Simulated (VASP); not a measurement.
# BaH2 (CdI2 type (invented)) (P-3m1) in VASP: further runs

The runs below take BaH2 (CdI2 type (invented)) through single point, relaxation of the atoms, with PBEsol, r2SCAN.

Program: VASP 6.6.1. These are calculated values, not measurements. Logs are shortened: lines on timing, memory, paths and dates and some standing lists are left out, and cuts for length are marked.

## (1) The cell of the first run

Symmetry: P-3m1, No. 164, trigonal system. The conventional cell has a = 3.944 Å, b = 3.944 Å, c = 3.321 Å, α = 90.00°, β = 90.00°, γ = 120.00°. Within 3.5 Å of Ba (site symmetry -3m) lie 12 H at 2.66 to 3.00 Å and 2 Ba at 3.32 Å. H (site symmetry 3m) has 3 H at 2.35 Å and 6 Ba at 2.66 to 3.00 Å within 3.1 Å.

## (2) Single point, PBEsol (strain hydro of -0.005, then relaxed in part)

The input, INCAR:

```
SYSTEM = BaH2
PREC     = Accurate       ! precision mode
ENCUT    = 520            ! plane-wave cutoff, eV
EDIFF    = 1E-7           ! SCF threshold, eV
ISMEAR   = 0              ! smearing method
SIGMA    = 0.01           ! smearing width, eV
LREAL    = .False.        ! projectors in reciprocal space
LASPH    = .True.         ! aspherical terms in the spheres
NELM     = 80             ! most SCF steps
ALGO     = Normal         ! electronic algorithm
ISIF     = 2              ! what is computed and relaxed
LWAVE    = .False.        ! write WAVECAR
LCHARG   = .False.        ! write CHGCAR
GGA      = PS             ! functional
NBANDS   = 13             ! bands
```

The input, KPOINTS:

```
regular mesh
0
Gamma
  9 9 8
  0 0 0
```

The input, POSCAR:

```
BaH2
1.0
    3.9436453089      0.0000000000      0.0000000000
   -1.9718226544      3.4152970210      0.0000000000
    0.0000000000      0.0000000000      3.3214132887
Ba H
1 2
Direct
    0.0000000000      0.0000000000      0.0000000000
    0.3333333333      0.6666666667      0.4140575178
    0.6666666667      0.3333333333      0.5859424822
```

Potentials or basis: VASP PAW PBE potentials, release 64 (Ba_sv, H).

Launch:

```bash
cat potpaw_PBE.64/Ba_sv/POTCAR potpaw_PBE.64/H/POTCAR > POTCAR
mpirun -np 1 vasp_std > vasp.out
```

OUTCAR:

```text
SYSTEM = BaH2
   PREC = Accurate
   ENCUT = 520
   EDIFF = 1E-7
   ISMEAR = 0
   LREAL = .False.
   LASPH = .True.
   NELM = 80
   ISIF = 2
   GGA = PS

 ion  position               nearest neighbor table
   1  0.000  0.000  0.000-   2 2.66   3 2.66   2 2.66   3 2.66   3 2.66   2 2.66
   2  0.333  0.667  0.414-   1 2.66   1 2.66   1 2.66
   3  0.667  0.333  0.586-   1 2.66   1 2.66   1 2.66

  LATTYP: Found a hexagonal cell.
 ALAT       =     3.9436453089
 C/A-ratio  =     0.8422190711

  Lattice vectors:

 A1 = (   3.9436453089,   0.0000000000,   0.0000000000)
 A2 = (  -1.9718226544,   3.4152970210,   0.0000000000)
 A3 = (   0.0000000000,   0.0000000000,   3.3214132887)

Analysis of symmetry for initial positions (statically):
=====================================================================
 Subroutine PRICEL returns:
 Original cell was already a primitive cell.

 Routine SETGRP: Setting up the symmetry group for a
 hexagonal supercell.

 Subroutine GETGRP returns: Found 12 space group operations
 (whereof 12 operations were pure point group operations)
 out of a pool of 24 trial point group operations.

The static configuration has the point symmetry D_3d.

Analysis of symmetry for dynamics (positions and initial velocities):
=====================================================================
 Subroutine PRICEL returns:
 Original cell was already a primitive cell.

 Routine SETGRP: Setting up the symmetry group for a
 hexagonal supercell.

 Subroutine GETGRP returns: Found 12 space group operations
 (whereof 12 operations were pure point group operations)
 out of a pool of 24 trial point group operations.

The dynamic configuration has the point symmetry D_3d.

 Subroutine INISYM returns: Found 12 space group operations
 (whereof 12 operations are pure point group operations),
 and found     1 'primitive' translations

----------------------------------------------------------------------------------------

                                     Primitive cell

  volume of cell :      44.7352

  direct lattice vectors                    reciprocal lattice vectors
     3.943645309  0.000000000  0.000000000     0.253572500  0.146400151  0.000000000
    -1.971822654  3.415297021  0.000000000     0.000000000  0.292800302  0.000000000
     0.000000000  0.000000000  3.321413289     0.000000000  0.000000000  0.301076654

  length of vectors
     3.943645309  3.943645309  3.321413289     0.292800302  0.292800302  0.301076654

  position of ions in fractional coordinates (direct lattice)
     0.000000000  0.000000000  0.000000000
     0.333333333  0.666666667  0.414057518
     0.666666667  0.333333333  0.585942482

  ion indices of the primitive-cell ions
   primitive index   ion index
                 1           1
                 2           2
                 3           3

----------------------------------------------------------------------------------------

 KPOINTS: regular mesh

Automatic generation of k-mesh.
 Grid dimensions read from file:
 generate k-points for:    9    9    8

 Generating k-lattice:

  Cartesian coordinates                     Fractional coordinates (reciprocal lattice)
     0.028174722  0.016266683  0.000000000     0.111111111  0.000000000  0.000000000
     0.000000000  0.032533367  0.000000000     0.000000000  0.111111111  0.000000000
     0.000000000  0.000000000  0.037634582     0.000000000  0.000000000  0.125000000

  Length of vectors
     0.032533367  0.032533367  0.037634582

  Shift w.r.t. Gamma in fractional coordinates (k-lattice)
     0.000000000  0.000000000  0.000000000

 Subroutine IBZKPT returns following result:
 ===========================================

 Found     81 irreducible k-points:

 Following reciprocal coordinates:
            Coordinates               Weight
  0.000000  0.000000  0.000000      1.000000
  0.111111  0.000000  0.000000      6.000000
  0.222222  0.000000  0.000000      6.000000
  0.333333  0.000000  0.000000      6.000000
  0.444444  0.000000  0.000000      6.000000
  0.111111  0.111111  0.000000      6.000000
[... 16 lines left out ...]
  0.222222  0.111111  0.125000     12.000000
 -0.111111  0.333333  0.125000     12.000000
 [... further k-points ...]
   k-points           NKPTS =     81   k-points in BZ     NKDIM =     81   number of bands    NBANDS=     13
   number of dos      NEDOS =    301   number of ions     NIONS =      3
   total plane-waves  NPLWV =  25200
   dimension x,y,z NGX =    30 NGY =   30 NGZ =   28
   dimension x,y,z NGXF=    60 NGYF=   60 NGZF=   56
   ions per type =               1   2
   NGX,Y,Z   is equivalent  to a cutoff of  12.65, 12.65, 14.01 a.u.
   NGXF,Y,Z  is equivalent  to a cutoff of  25.29, 25.29, 28.03 a.u.
 SYSTEM =  BaH2
   PREC   = accura    normal or accurate (medium, high low for compatibility)
   ISTART =      0    job   : 0-new  1-cont  2-samecut
   ICHARG =      2    charge: 1-file 2-atom 10-const
   ISPIN  =      1    spin polarized calculation?
   LNONCOLLINEAR =      F non collinear calculations
   LSORBIT =      F    spin-orbit coupling
   LASPH  =      T    aspherical Exc in radial PAW
   ENCUT  =  520.0 eV  38.22 Ry    6.18 a.u.   7.33  7.33  6.18*2*pi/ulx,y,z
   NELM   =     80;   NELMIN=  2; NELMDL= -5     # of ELM steps
   EDIFF  = 0.1E-06   stopping-criterion for ELM
   LREAL  =      F    real-space projection
   EDIFFG = 0.1E-05   stopping-criterion for IOM
   NSW    =      0    number of steps for IOM
   IBRION =     -1    ionic relax: 0-MD 1-quasi-New 2-CG
   NFREE  =      0    steps in history (QN), initial steepest desc. (CG)
   ISIF   =      2    stress and relaxation
   ISYM   =      2    0-nonsym 1-usesym 2-fastsym
   POTIM  = 0.5000    time-step for ionic-motion
   TEBEG  =    0.0;   TEEND  =   0.0 temperature during run
   PSTRESS=    0.0 pullay stress
   NELECT =      12.0000    total number of electrons
   NUPDOWN=      -1.0000    fix difference up-down
   EMIN   =  10.00;   EMAX   =-10.00  energy-range for DOS
   EFERMI =   0.00;   METHOD = LEGACY
   ISMEAR =     0;   SIGMA  =   0.01  broadening in eV -4-tet -1-fermi 0-gaus
   EFERMI_NEDOS =   21; number of points for ismear=-14 and -15
   IALGO  =     38    algorithm
   IMIX   =      4    mixing-type and parameters
     AMIX     =   0.40;   BMIX     =  1.00
     AMIX_MAG =   1.60;   BMIX_MAG =  1.00
  volume/ion in A,a.u.               =      14.91       100.63
  Fermi-wavevector in a.u.,A,eV,Ry     =   1.055809  1.995190 15.166868  1.114733
  Thomas-Fermi vector in A             =   2.191022
   LORBIT       =      0    0 simple, 1 ext, 2 COOP (PROOUT), +10 PAW based schemes
   GGA     = PS    functional components
   LHFCALC =     F    Hartree Fock is set to
   AEXX    =    0.0000 exact exchange contribution
   IVDW    =     0    specifies the selected vdW correction
   LEPSILON=     F    determine dielectric tensor
   LRPA    =     F    only Hartree local field effects (RPA)
 non-spin polarized calculation
 Gauss-broadening in eV      SIGMA  =   0.01
  energy-cutoff  :      520.00
  volume of cell :       44.74
 maximum number of plane-waves:      1224
 NGX is ok and might be reduce to    30
   NGX = 15   NGY = 15   NGZ = 13

 number of electron      12.0000001 magnetization

 Free energy of the ion-electron system (eV)
  ---------------------------------------------------
  ext. energy  EPLUGINS =         0.00000000
  ---------------------------------------------------
  free energy    TOTEN  =        -9.60190227 eV

  energy without entropy =       -9.60190213  energy(sigma->0) =       -9.60190220

 E-fermi :   3.0116     XC(G=0):  -9.4892

 val. band max:        2.9876211161   @ k =   0.0000   0.0000   0.0000
 cond. band min:       3.0336665783   @ k =   0.0000   0.0000   0.0000
 fundamental gap:      0.0460454622
 Fermi energy:         3.0115633132

 k-point     1 :       0.0000    0.0000    0.0000
  band No.  band energies     occupation
      1     -25.5449      2.00000
      2     -10.0967      2.00000
      3     -10.0967      2.00000
      4      -9.5414      2.00000
      5      -2.9825      2.00000
      6       2.9876      1.99929
      7       3.0337      0.00177
      8       4.7699      0.00000
      9       4.7699      0.00000
     10      10.3518      0.00000
     11      10.3518      0.00000
     12      12.3503      0.00000
     13      12.6780      0.00000

 k-point     2 :       0.1111    0.0000    0.0000
  band No.  band energies     occupation
      1     -25.5292      2.00000
      2     -10.2783      2.00000
      3     -10.1290      2.00000
      4      -9.5265      2.00000
      5      -2.6902      2.00000
      6       2.1728      2.00000
      7       3.1078      0.00000
      8       5.0601      0.00000
      9       5.8537      0.00000
     10       9.7463      0.00000
     11      10.2699      0.00000
     12      11.5453      0.00000
     13      13.5425      0.00000

 k-point     3 :       0.2222    0.0000    0.0000
  band No.  band energies     occupation
      1     -25.4892      2.00000
      2     -10.6947      2.00000
      3     -10.2092      2.00000
      4      -9.4885      2.00000
      5      -1.9792      2.00000
      6       1.1277      2.00000
      7       3.3874      0.00000
      8       5.9001      0.00000
      9       7.2533      0.00000
     10       9.1149      0.00000
     11      10.0752      0.00000
     12      10.4834      0.00000
     13      13.0334      0.00000
[... 305 lines left out ...]
 k-point    23 :       0.2222    0.1111    0.1250
  band No.  band energies     occupation
      1     -25.4068      2.00000
      2     -10.8701      2.00000
      3     -10.2759      2.00000
      4      -9.9206      2.00000
      5      -1.2278      2.00000
      6       0.6478      2.00000
      7       4.3076      0.00000
      8       6.2302      0.00000
      9       7.2805      0.00000
     10       8.1268      0.00000
     11       9.1034      0.00000
     12      11.3030      0.00000
     13      12.7134      0.00000

 k-point    24 :      -0.1111    0.3333    0.1250
  band No.  band energies     occupation
      1     -25.4068      2.00000
      2     -10.8682      2.00000
      3     -10.2763      2.00000
      4      -9.9222      2.00000
      5      -1.3196      2.00000
      6       0.8678      2.00000
      7       4.2542      0.00000
      8       6.0106      0.00000
      9       7.2793      0.00000
     10       7.9504      0.00000
     11       9.0792      0.00000
     12      11.5679      0.00000
     13      13.4303      0.00000

 [... further k-points ...]

------------------------ aborting loop because EDIFF is reached ----------------------------------------

  FORCE on cell =-STRESS in cart. coord.  units (eV):
  Direction    XX          YY          ZZ          XY          YZ          ZX
  --------------------------------------------------------------------------------------
  -------------------------------------------------------------------------------------
  Total        0.4477147      0.4477147      0.5312548      0.0000000      0.0000000      0.0000000
  in kB       16.0347698     16.0347698     19.0267306      0.0000000      0.0000000      0.0000000
  external PRESSURE =      17.0320901 kB  Pullay stress =       0.0000000 kB

 VOLUME and BASIS-vectors are now :
 -----------------------------------------------------------------------------
  energy-cutoff  :      520.00
  volume of cell :       44.74
      direct lattice vectors                 reciprocal lattice vectors
     3.943645309  0.000000000  0.000000000     0.253572500  0.146400151  0.000000000
    -1.971822654  3.415297021  0.000000000     0.000000000  0.292800302  0.000000000
     0.000000000  0.000000000  3.321413289     0.000000000  0.000000000  0.301076654

 POSITION                                       TOTAL-FORCE (eV/Angst)
 -----------------------------------------------------------------------------------
      0.00000      0.00000      0.00000        -0.000000      0.000000      0.000000
     -0.00000      2.27686      1.37526         0.000000     -0.000000      0.005549
      1.97182      1.13843      1.94616        -0.000000      0.000000     -0.005549
 -----------------------------------------------------------------------------------
    total drift:                                0.000000     -0.000000      0.000000

  FREE ENERGIE OF THE ION-ELECTRON SYSTEM (eV)
  ---------------------------------------------------
  free  energy   TOTEN  =        -9.6019022711 eV

  energy  without entropy=       -9.6019021339  energy(sigma->0) =       -9.60190220
```

It took 62 s on 1 thread of Intel Xeon Platinum 8259CL at 2.50GHz (Skylake/Cascade Lake), shared host; peak memory 0.19 GiB.

Results:

| Quantity | Value |
| --- | --- |
| Free energy | -9.6019 eV |
| Pressure | 1.7 GPa |
| Largest force | 0.006 eV/Å |
| Band gap on the k mesh | 0.05 eV |

Forces in eV/Å, atoms in the order of the input:
```
Ba   0.000  0.000  0.000
H    0.000  0.000  0.006
H    0.000  0.000 -0.006
```

Levels at points of the mesh, in eV from the valence-band top:
| k point | band 3 | band 4 | band 5 | band 6 | band 7 | band 8 | band 9 | band 10 |
| --- | --- | --- | --- | --- | --- | --- | --- | --- |
| (0.00, 0.00, 0.00) | -13.08 | -12.53 | -5.97 | 0.00 | 0.05 | 1.78 | 1.78 | 7.36 |
| (0.00, 0.00, 0.50) | -12.75 | -12.75 | -3.37 | -1.22 | 2.46 | 2.62 | 2.62 | 3.30 |

Caveat: the cell differs from its parent crystal (strain hydro of -0.005, then relaxed in part); the PAW data sets were made with another functional, which shifts forces and pressure a little; spin-orbit coupling is left out, which moves the levels of the heavy elements. A k mesh can miss the band edges.

## (3) Single point, PBEsol

This run uses another cell than the first one, of 15.14 Å³/atom.

The input, INCAR:

```
SYSTEM = BaH2
PREC = Accurate
ENCUT = 520
EDIFF = 1E-6
ISMEAR = 0
SIGMA = 0.01
LREAL = .FALSE.
LASPH = .TRUE.
NELM = 80
ALGO = Normal
ISIF = 2
LWAVE = .FALSE.
LCHARG = .FALSE.
GGA = PS
NBANDS = 13
```

The input, KPOINTS:

```
regular mesh
0
G
  12 12 10
  0 0 0
```

The input, POSCAR:

```
BaH2
1.0
    3.9634626220      0.0000000000      0.0000000000
   -1.9817313110      3.4324593176      0.0000000000
    0.0000000000      0.0000000000      3.3381038077
Ba H
1 2
Direct
    0.0000000000      0.0000000000      0.0000000000
    0.3333333333      0.6666666667      0.4082210544
    0.6666666667      0.3333333333      0.5917789456
```

Potentials or basis: VASP PAW PBE potentials, release 64 (Ba_sv, H).

Launch:

```bash
cat potpaw_PBE.64/Ba_sv/POTCAR potpaw_PBE.64/H/POTCAR > POTCAR
mpirun -np 1 vasp_std > vasp.out
```

Wall time 1.7 min (1 thread of Intel Xeon Platinum 8259CL at 2.50GHz (Skylake/Cascade Lake), shared host); peak memory 0.23 GiB.

The run converged. Its results:

```
Free energy            : -9.6085 eV
Pressure               : 1.3 GPa
Largest force          : 0.005 eV/Å
Band gap on the k mesh : zero (filled and empty bands touch)
```

Forces on the atoms (eV/Å):
```
Ba   0.000  0.000  0.000
H    0.000  0.000  0.005
H    0.000  0.000 -0.005
```

Stress tensor (GPa, compression positive):
```
1.17 0.00 0.00
0.00 1.17 0.00
0.00 0.00 1.55
```

Levels at points of the mesh, in eV from the Fermi level:
```tsv
k point	band 4	band 5	band 6	band 7	band 8	band 9
(0.00, 0.00, 0.00)	-12.60	-5.94	0.00	0.00	1.77	1.77
(0.50, 0.00, 0.00)	-12.48	-3.86	-2.53	0.48	3.98	6.23
(0.00, 0.00, 0.50)	-12.81	-3.36	-1.33	2.53	2.59	2.59
(0.50, 0.00, 0.50)	-13.03	-4.76	-1.41	0.45	1.42	5.34
```

Caveat: the PAW data sets were made with another functional, which shifts forces and pressure a little; spin-orbit coupling is left out, which moves the levels of the heavy elements.

## (4) Single point, r2SCAN

This run uses another cell than the first one, of 15.14 Å³/atom.

POSCAR is that of step 3.

The input, INCAR.step1:

```
SYSTEM = BaH2
PREC = Accurate
ENCUT = 520
ISMEAR = 0
SIGMA = 0.01
LREAL = .False.
LASPH = .True.
NELM = 60
NBANDS = 13
GGA = PE
ALGO = Normal
EDIFF = 1E-4
LWAVE = .True.
LCHARG = .False.
```

The input, INCAR.step2:

```
SYSTEM = BaH2
PREC = Accurate
ENCUT = 520
EDIFF = 1E-7
ISMEAR = 0
SIGMA = 0.01
LREAL = .False.
LASPH = .True.
NELM = 60
ALGO = Normal
ISIF = 2
LWAVE = .False.
LCHARG = .False.
METAGGA = R2SCAN
LMIXTAU = .True.
NBANDS = 13
ISTART = 1
```

The input, KPOINTS:

```
regular mesh
0
Gamma
  12 12 10
  0 0 0
```

Launch:

```bash
cat potpaw_PBE.64/Ba_sv/POTCAR potpaw_PBE.64/H/POTCAR > POTCAR
cp INCAR.step1 INCAR
mpirun -np 1 vasp_std > vasp.out
cp INCAR.step2 INCAR
mpirun -np 1 vasp_std > vasp.out
```

Wall time 7.3 min (1 thread of Intel Xeon Platinum 8259CL at 2.50GHz (Skylake/Cascade Lake), shared host); peak memory 0.24 GiB.

It converged, with:

```yaml
Free_energy: -34.3601 eV
Pressure: 3.8 GPa
Largest_force: 0.044 eV/Å
Band_gap_on_the_k_mesh: 0.55 eV
```

Forces on the atoms (eV/Å):
```
Ba   0.000  0.000  0.000
H    0.000  0.000 -0.044
H    0.000  0.000  0.044
```

Stress tensor (GPa, compression positive):
```
3.88 0.00 0.00
0.00 3.88 0.00
0.00 0.00 3.52
```

Levels at points of the mesh, in eV from the valence-band top:
```
           k point  band 3  band 4  band 5  band 6  band 7  band 8  band 9  band 10
(0.00, 0.00, 0.00)  -13.55  -13.04   -5.91    0.00    0.55    2.33    2.33     7.80
(0.50, 0.00, 0.00)  -13.80  -12.91   -3.79   -2.58    1.12    4.56    6.77     7.24
(0.00, 0.00, 0.50)  -13.24  -13.24   -3.48   -1.02    2.93    3.21    3.21     3.86
(0.50, 0.00, 0.50)  -14.20  -13.46   -4.78   -1.44    1.03    2.00    6.16     7.60
```

Caveat: the cell stands under pressure; the PAW data sets were made with another functional, which shifts forces and pressure a little; spin-orbit coupling is left out, which moves the levels of the heavy elements.

[end of part 1 of 2]
